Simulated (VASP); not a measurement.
Output of a VASP run:

File OSZICAR:
```
       N       E                     dE             d eps       ncg     rms          rms(c)
DAV:   1     0.194039467326E+03    0.19404E+03   -0.17770E+04  3120   0.149E+03
DAV:   2    -0.420436082562E+02   -0.23608E+03   -0.23029E+03  4228   0.336E+02
DAV:   3    -0.521095514379E+02   -0.10066E+02   -0.10035E+02  3744   0.769E+01
DAV:   4    -0.522216335229E+02   -0.11208E+00   -0.11188E+00  3752   0.880E+00
DAV:   5    -0.522235639177E+02   -0.19304E-02   -0.19300E-02  3612   0.117E+00    0.228E+01
DAV:   6    -0.479203157811E+02    0.43032E+01   -0.16078E+01  3548   0.287E+01    0.111E+01
DAV:   7    -0.478920571779E+02    0.28259E-01   -0.59762E-01  3660   0.549E+00    0.379E+00
DAV:   8    -0.478774274063E+02    0.14630E-01   -0.26759E-02  3612   0.153E+00    0.102E+00
DAV:   9    -0.478786956365E+02   -0.12682E-02   -0.65539E-03  3704   0.741E-01    0.235E-01
DAV:  10    -0.478790805134E+02   -0.38488E-03   -0.42002E-04  3740   0.153E-01    0.108E-01
DAV:  11    -0.478791717812E+02   -0.91268E-04   -0.10350E-04  3732   0.840E-02    0.102E-02
DAV:  12    -0.478791746995E+02   -0.29182E-05   -0.54797E-06  3648   0.179E-02    0.395E-03
DAV:  13    -0.478791768345E+02   -0.21350E-05   -0.19572E-06  3712   0.102E-02    0.442E-03
DAV:  14    -0.478791769399E+02   -0.10542E-06   -0.87290E-08  2496   0.222E-03    0.162E-03
DAV:  15    -0.478791769392E+02    0.66211E-09   -0.50279E-08  2140   0.169E-03
   1 F= -.47879177E+02 E0= -.47879177E+02  d E =0.000000E+00
```

File OUTCAR:
```
------------------------ aborting loop because EDIFF is reached ----------------------------------------
  FORCE on cell =-STRESS in cart. coord.  units (eV):
  Direction    XX          YY          ZZ          XY          YZ          ZX
  --------------------------------------------------------------------------------------
  Total       -0.0257347     -0.0257347     -0.1051214     -0.0000001      0.0000000      0.0000000
  in kB       -0.6414083     -0.6414083     -2.6200321     -0.0000032      0.0000000      0.0000000
  external PRESSURE =      -1.3009496 kB  Pullay stress =       0.0000000 kB
  volume of cell :       64.28
      direct lattice vectors                 reciprocal lattice vectors
    -2.192721708  2.192721629  3.342475997    -0.000000004  0.228027117  0.149589705
     2.192721708 -2.192721629  3.342475997     0.228027117  0.000000004  0.149589705
     2.192721629  2.192721708 -3.342475997     0.228027113  0.228027121  0.000000000
 POSITION                                       TOTAL-FORCE (eV/Angst)
 -----------------------------------------------------------------------------------
     -0.00000      2.19272      1.67124         0.000000      0.000000      0.000000
      0.00000      0.00000      0.00000        -0.000000      0.000000     -0.000000
      0.59632      1.13603      0.84811         0.001854      0.005451      0.011643
      1.59640      1.05669      4.19059        -0.001854     -0.005451      0.011643
      3.24941      0.59632     -0.84811        -0.005451      0.001854     -0.011643
     -1.05669      1.59640      2.49436         0.005451     -0.001854     -0.011643
 -----------------------------------------------------------------------------------
    total drift:                               -0.000000     -0.000000     -0.000000
  FREE ENERGIE OF THE ION-ELECTRON SYSTEM (eV)
  ---------------------------------------------------
  free  energy   TOTEN  =       -47.8791769392 eV

  energy  without entropy=      -47.8791769392  energy(sigma->0) =      -47.87917694

 total charge

# of ion       s       p       d       tot
------------------------------------------
    1        0.647   1.313   0.000   1.960
    2        0.902   1.509   0.000   2.411
    3        1.553   3.679   0.000   5.232
    4        1.553   3.679   0.000   5.232
    5        1.553   3.679   0.000   5.232
    6        1.553   3.679   0.000   5.232
--------------------------------------------------
tot          7.760  17.540   0.000  25.299

 Electric field gradients after diagonalization (V/A^2)
 (convention: |V_zz| > |V_xx| > |V_yy|)
----------------------------------------------------------------------
 ion       V_xx      V_yy      V_zz     asymmetry (V_yy - V_xx)/ V_zz
----------------------------------------------------------------------
   1       0.347     0.346    -0.693       0.002
   2       2.001     2.001    -4.002       0.000
   3     -79.158   -40.554   119.712       0.322
   4     -79.158   -40.555   119.713       0.322
   5     -79.159   -40.555   119.714       0.322
   6     -79.158   -40.553   119.711       0.322
```
(Selected blocks of OUTCAR.)

File POSCAR:
```
BPO4
1
   -2.1927217081     2.1927216294     3.3424759969
    2.1927217081    -2.1927216294     3.3424759969
    2.1927216294     2.1927217081    -3.3424759969
B P O
1 1 4
Direct
  0.7500000000   0.2500000000   0.5000000000
  0.0000000000   0.0000000000   0.0000000000
  0.3859145537   0.2628452446   0.3950223749
  0.8678228697   0.9908921788   0.6049776251
  0.0091078212   0.6140854463   0.8769306909
  0.7371547554   0.1321771303   0.1230693091
```

### Question
Reconstruct the remaining input files.

### Answer
Several could match; the one computed here: the input of the run itself, PBEsol GGA, plane waves, VASP's PBE PAW potentials (set 64).

**INCAR**
```
SYSTEM = BPO4
PREC = Accurate
ENCUT = 520
EDIFF = 1E-7
NELM = 100
ALGO = Normal
LREAL = .FALSE.
LASPH = .TRUE.
ISMEAR = -5
GGA = PS
LWAVE = .FALSE.
LCHARG = .TRUE.
LORBIT = 11
NEDOS = 601
ISIF = 2
LEFG = .TRUE.
```

KPOINTS:
```
Automatic mesh
0
Gamma
8 8 8
0 0 0
```

POTCAR, in this order: B P O (PBE.64 set). Program: vasp_std.

The compound is BPO4 in the sg82 structure. It was relaxed first.
